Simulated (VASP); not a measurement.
In, 1 atom in the cell. It takes space group P6/mmm (No. 191, hexagonal). Conventional cell: a = 2.736 Å, b = 2.736 Å, c = 2.618 Å, α = 90.00°, β = 90.00°, γ = 120.00°. In (site symmetry 6/mmm) is surrounded by 8 In at 2.62 to 2.74 Å. This isn't the form of In at room conditions, which is tetragonal.

| Property | Result |
| --- | --- |
| Program | VASP 6.6.1 |
| Task | single point |
| Functional | PBE |
| Potentials or basis | VASP PAW PBE potentials, release 64 (In_d) |
| Cutoff | 520 eV |
| k mesh | 16 × 16 × 15 |
| Occupations | fermi-dirac, width 0.05 eV |
| Spin | no spin polarisation |
| Dipole correction | no |
| Further INCAR settings | ALGO = Normal; EDIFF = 1e-06; NBANDS = 12 |

Potentials or basis: VASP PAW PBE potentials, release 64 (In_d).

Run with:

```console
$ cat potpaw_PBE.64/In_d/POTCAR > POTCAR
$ mpirun -np 1 vasp_std > vasp.out
```

Hardware: 1 thread of Intel Xeon 6975P-C, on a shared host.

Problem. Estimate the wall time of this run.

Solution. Wall time 22 s on 1 thread of Intel Xeon 6975P-C, on a shared host, peak memory 0.16 GiB. Counts: scf iterations 10, k points 240.
